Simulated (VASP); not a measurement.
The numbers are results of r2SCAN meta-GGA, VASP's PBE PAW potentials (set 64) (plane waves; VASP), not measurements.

VASP ran on this input.

**POSCAR**
```
SrVO3
1
    3.8167189954    -0.0000000000     0.0000000000
    0.0000000000     3.8167189954     0.0000000000
    0.0000000000    -0.0000000000     3.8167189954
Sr V O
1 1 3
Direct
  0.0000000000   0.0000000000   0.0000000000
  0.5000000000   0.5000000000   0.5000000000
  0.5000000000   0.0000000000   0.5000000000
  0.0000000000   0.5000000000   0.5000000000
  0.5000000000   0.5000000000   0.0000000000
```

### INCAR
```
! general
SYSTEM =SrVO3
PREC   =Accurate
ENCUT  =520   ! plane-wave cut-off (eV)
LREAL  =F
LASPH  =T   ! aspherical one-centre terms

! electronic loop
EDIFF  =1E-6   ! SCF stop (eV)
NELM   =100
ALGO   =Normal   ! blocked Davidson
LMAXMIX=4   ! l cut-off of mixed one-centre charges
LMIXTAU=T

! smearing
ISMEAR =1   ! Methfessel-Paxton
SIGMA  =0.1   ! width (eV)

! functional
METAGGA=R2SCAN

! spin
ISPIN  =2

! ions
IBRION =2   ! conjugate gradients
NSW    =60
ISIF   =3
EDIFFG =-0.02   ! ionic stop

! output
LWAVE  =F
LCHARG =F
LORBIT =10
```

KPOINTS:
```
Automatic mesh
0
Gamma
7 7 7
0 0 0
```

POTCAR, in this order: Sr_sv V_sv O (PBE.64 set). Program: vasp_std. The INCAR's line for the spin-polarised start is left out here.

The run wrote:

### OSZICAR
```
       N       E                     dE             d eps       ncg     rms          rms(c)
DAV:   1     0.434248947911E+03    0.43425E+03   -0.24571E+04  2000   0.176E+03
DAV:   2    -0.582245227885E+02   -0.49247E+03   -0.48540E+03  2531   0.490E+02
DAV:   3    -0.847459547564E+02   -0.26521E+02   -0.26418E+02  2102   0.128E+02
DAV:   4    -0.857442883916E+02   -0.99833E+00   -0.99490E+00  3677   0.202E+01
DAV:   5    -0.857516652153E+02   -0.73768E-02   -0.69773E-02  2466   0.142E+00    0.427E+01
DAV:   6    -0.630727276601E+02    0.22679E+02   -0.73289E+01  2815   0.758E+01    0.155E+01
DAV:   7    -0.621616361491E+02    0.91109E+00   -0.13291E+01  2354   0.349E+01    0.137E+01
DAV:   8    -0.625601282969E+02   -0.39849E+00   -0.34645E+00  2329   0.162E+01    0.358E+00
DAV:   9    -0.618246874242E+02    0.73544E+00   -0.10597E+00  2348   0.103E+01    0.197E+00
DAV:  10    -0.623447825099E+02   -0.52010E+00   -0.32320E-01  2125   0.468E+00    0.849E-01
DAV:  11    -0.623647985364E+02   -0.20016E-01   -0.21483E-02  2601   0.117E+00    0.316E-01
DAV:  12    -0.623638649675E+02    0.93357E-03   -0.58851E-03  2495   0.582E-01    0.203E-01
DAV:  13    -0.623675007369E+02   -0.36358E-02   -0.14421E-03  2052   0.417E-01    0.826E-02
DAV:  14    -0.623676481294E+02   -0.14739E-03   -0.17900E-04  2292   0.138E-01    0.478E-02
DAV:  15    -0.623676197083E+02    0.28421E-04   -0.81363E-05  2204   0.686E-02    0.181E-02
DAV:  16    -0.623676374232E+02   -0.17715E-04   -0.19944E-05  2732   0.392E-02    0.101E-02
DAV:  17    -0.623676379433E+02   -0.52011E-06   -0.16551E-06  1398   0.118E-02
   1 F= -.62367638E+02 E0= -.62367206E+02  d E =-.623676E+02  mag=    -0.1106
       N       E                     dE             d eps       ncg     rms          rms(c)
DAV:   1    -0.626118120778E+02   -0.24417E+00   -0.64299E+00  2036   0.263E+01    0.572E+00
DAV:   2    -0.624117227006E+02    0.20009E+00   -0.83697E-01  2036   0.102E+01    0.169E+00
DAV:   3    -0.623799531831E+02    0.31770E-01   -0.24420E-01  2240   0.419E+00    0.131E+00
DAV:   4    -0.623671895099E+02    0.12764E-01   -0.40006E-02  2424   0.219E+00    0.329E-01
DAV:   5    -0.623661701016E+02    0.10194E-02   -0.66887E-03  2792   0.584E-01    0.252E-01
DAV:   6    -0.623658442263E+02    0.32588E-03   -0.23245E-03  2780   0.431E-01    0.134E-01
DAV:   7    -0.623659643830E+02   -0.12016E-03   -0.14837E-03  2041   0.436E-01    0.774E-02
DAV:   8    -0.623665876837E+02   -0.62330E-03   -0.62685E-04  2412   0.259E-01    0.164E-02
DAV:   9    -0.623666077803E+02   -0.20097E-04   -0.62519E-05  2914   0.570E-02    0.109E-02
DAV:  10    -0.623666250282E+02   -0.17248E-04   -0.14493E-05  2026   0.362E-02    0.498E-03
DAV:  11    -0.623666241756E+02    0.85266E-06   -0.16265E-06  1022   0.123E-02
   2 F= -.62366624E+02 E0= -.62366151E+02  d E =0.101377E-02  mag=    -0.1103
       N       E                     dE             d eps       ncg     rms          rms(c)
DAV:   1    -0.624399513152E+02   -0.73326E-01   -0.17275E+00  2036   0.135E+01    0.301E+00
DAV:   2    -0.623829147647E+02    0.57037E-01   -0.19880E-01  2052   0.485E+00    0.769E-01
DAV:   3    -0.623770905587E+02    0.58242E-02   -0.55314E-02  2144   0.189E+00    0.640E-01
DAV:   4    -0.623738652626E+02    0.32253E-02   -0.98515E-03  2441   0.111E+00    0.161E-01
DAV:   5    -0.623736210141E+02    0.24425E-03   -0.18093E-03  2872   0.302E-01    0.113E-01
DAV:   6    -0.623736548508E+02   -0.33837E-04   -0.47777E-04  2896   0.177E-01    0.626E-02
DAV:   7    -0.623736363491E+02    0.18502E-04   -0.21537E-04  2138   0.159E-01    0.336E-02
DAV:   8    -0.623737709331E+02   -0.13458E-03   -0.10896E-04  2410   0.106E-01    0.858E-03
DAV:   9    -0.623737751646E+02   -0.42316E-05   -0.13000E-05  2798   0.274E-02    0.567E-03
DAV:  10    -0.623737776293E+02   -0.24646E-05   -0.22808E-06  1272   0.147E-02    0.277E-03
DAV:  11    -0.623737779961E+02   -0.36679E-06   -0.69601E-07  1001   0.843E-03
   3 F= -.62373778E+02 E0= -.62373325E+02  d E =-.614005E-02  mag=    -0.1105
```

OUTCAR:
```
------------------------ aborting loop because EDIFF is reached ----------------------------------------
  FORCE on cell =-STRESS in cart. coord.  units (eV):
  Direction    XX          YY          ZZ          XY          YZ          ZX
  --------------------------------------------------------------------------------------
  Total       -0.0045705     -0.0045705     -0.0045705      0.0000000     -0.0000000     -0.0000000
  in kB       -0.1299888     -0.1299888     -0.1299888      0.0000000     -0.0000000     -0.0000000
  external PRESSURE =      -0.1299888 kB  Pullay stress =       0.0000000 kB
  volume of cell :       56.33
      direct lattice vectors                 reciprocal lattice vectors
     3.833446284  0.000000000  0.000000000     0.260861879  0.000000000 -0.000000000
    -0.000000000  3.833446284 -0.000000000    -0.000000000  0.260861879  0.000000000
     0.000000000 -0.000000000  3.833446284    -0.000000000  0.000000000  0.260861879
 POSITION                                       TOTAL-FORCE (eV/Angst)
 -----------------------------------------------------------------------------------
      0.00000      0.00000      0.00000         0.000000      0.000000      0.000000
      1.91672      1.91672      1.91672        -0.000000     -0.000000      0.000000
      1.91672     -0.00000      1.91672         0.000000      0.000000      0.000000
     -0.00000      1.91672      1.91672        -0.000000      0.000000      0.000000
      1.91672      1.91672     -0.00000         0.000000      0.000000      0.000000
 -----------------------------------------------------------------------------------
    total drift:                                0.000000      0.000000      0.000000
  FREE ENERGIE OF THE ION-ELECTRON SYSTEM (eV)
  ---------------------------------------------------
  free  energy   TOTEN  =       -62.3737779961 eV

  energy  without entropy=      -62.3724198683  energy(sigma->0) =      -62.37332529

 total charge

# of ion       s       p       d       tot
------------------------------------------
    1        1.999   5.893   0.205   8.097
    2        2.279   6.348   2.905  11.532
    3        1.570   3.515   0.000   5.084
    4        1.570   3.515   0.000   5.084
    5        1.570   3.515   0.000   5.084
--------------------------------------------------
tot          8.987  22.785   3.109  34.882

 magnetization (x)

# of ion       s       p       d       tot
------------------------------------------
    1        0.000   0.000  -0.000   0.000
    2       -0.001  -0.001  -0.113  -0.115
    3        0.000   0.004   0.000   0.004
    4        0.000   0.004   0.000   0.004
    5        0.000   0.004   0.000   0.004
--------------------------------------------------
tot         -0.001   0.010  -0.113  -0.104

 reached required accuracy - stopping structural energy minimisation
```
(Selected blocks of OUTCAR.)

File CONTCAR:
```
SrVO3
   1.00000000000000
     3.8334462842930304    0.0000000000000000    0.0000000000000000
    -0.0000000000000000    3.8334462842930304   -0.0000000000000000
     0.0000000000000000   -0.0000000000000000    3.8334462842930304
  Sr              V               O
     1     1     3
Direct
     0.0000000000000000    0.0000000000000000    0.0000000000000000
     0.5000000000000000    0.5000000000000000    0.5000000000000000
     0.5000000000000000    0.0000000000000000    0.5000000000000000
     0.0000000000000000    0.5000000000000000    0.5000000000000000
     0.5000000000000000    0.5000000000000000    0.0000000000000000
```

### OUTCAR
```
 val. band max:        6.2457158951   @ k =   0.2857   0.1429   0.1429

 cond. band min:       6.2837083101   @ k =   0.4286   0.1429   0.1429


 Fermi energy:         6.2504173525

 spin component 1

 k-point     1 :       0.0000    0.0000    0.0000
  band No.  band energies     occupation
      1     -62.2344      1.00000
      2     -34.9360      1.00000
      3     -34.9360      1.00000
      4     -34.9360      1.00000
      5     -29.5954      1.00000
      6     -14.7745      1.00000
      7     -13.6095      1.00000
      8     -13.6095      1.00000
      9     -10.9876      1.00000
     10     -10.9876      1.00000
     11     -10.9876      1.00000
     12       0.7462      1.00000
     13       0.7462      1.00000
     14       0.7462      1.00000
     15       2.7079      1.00000
     16       2.7079      1.00000
     17       2.7079      1.00000
     18       3.5865      1.00000
     19       3.5865      1.00000
     20       3.5865      1.00000
     21       5.4693      1.00000
     22       5.4693      1.00000
     23       5.4693      1.00000
     24       7.6787     -0.00000
     25       7.6787     -0.00000

 k-point     2 :       0.1429    0.0000    0.0000
  band No.  band energies     occupation
      1     -62.2343      1.00000
      2     -34.9438      1.00000
      3     -34.9357      1.00000
      4     -34.9357      1.00000
      5     -29.5891      1.00000
      6     -14.7696      1.00000
      7     -13.6249      1.00000
      8     -13.6008      1.00000
      9     -10.9757      1.00000
     10     -10.9757      1.00000
     11     -10.8677      1.00000
     12       0.4576      1.00000
     13       0.7370      1.00000
     14       0.7370      1.00000
     15       2.4200      1.00000
     16       2.4200      1.00000
     17       2.5267      1.00000
     18       2.9718      1.00000
     19       3.4369      1.00000
     20       3.4369      1.00000
     21       5.4915      1.00000
...
```

The run has a spin-polarised start. Other spin orders were not tried in this run. The small moment left at the end points against the starting one. It may hang on the k-mesh and smearing, and isn't shown to be the ground state's. The result is a metal: the printed band maximum and minimum are only levels of the k-mesh on either side of the Fermi energy, not the edges of a gap.

The structure comes from a computed database's SrVO3 entry (Pm-3m); how it stands against other phases isn't given here. This run relaxes it. Symmetry was kept, so distortions that lower it aren't found. The start is the result of an earlier pass.
